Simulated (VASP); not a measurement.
Level of theory: PBE GGA, VASP's PBE PAW potentials (set 64) (plane waves; VASP 6.6.1).

VASP ran on this input.

**INCAR**
```
SYSTEM = Mg2Sn
PREC = Accurate; ENCUT = 300; LREAL = F
LASPH = T
EDIFF = 1E-6; NELM = 100; ALGO = Normal
LMAXMIX = 4
ISMEAR = 0; SIGMA = 0.272
GGA = PE
ISIF = 2
LWAVE = F; LCHARG = F
```

File POSCAR:
```
Mg2Sn
1
    0.0000000000     3.2622010000     3.2622010000
    3.2622010000     0.0000000000     3.2622010000
    3.2622010000     3.2622010000     0.0000000000
Mg Sn
2 1
Direct
  0.2500000000   0.2500000000   0.2500000000
  0.7500000000   0.7500000000   0.7500000000
  0.0000000000   0.0000000000   0.0000000000
```

File KPOINTS:
```
Automatic
0
Gamma
  6 6 6
0 0 0
```

POTCAR, in this order: Mg Sn_d (PBE.64 set). Program: vasp_std.

Problem. What will the output report for the number of irreducible k-points (NKPTS), largest plane-wave count, number of space-group operations, FFT grid (NGX, NGY, NGZ)?

Solution. 
```
Property                                       Value
--------------------------------------  ------------
number of irreducible k-points (NKPTS)            16
largest plane-wave count                         869
number of space-group operations                  48
FFT grid (NGX, NGY, NGZ)                28 × 28 × 28
```

The structure comes from a computed database's Mg2Sn entry; how it stands against other phases isn't given here. The lattice was scaled by 0.98 from that entry's, which makes the volume 5.9 % smaller, and the cell was not relaxed at this level.
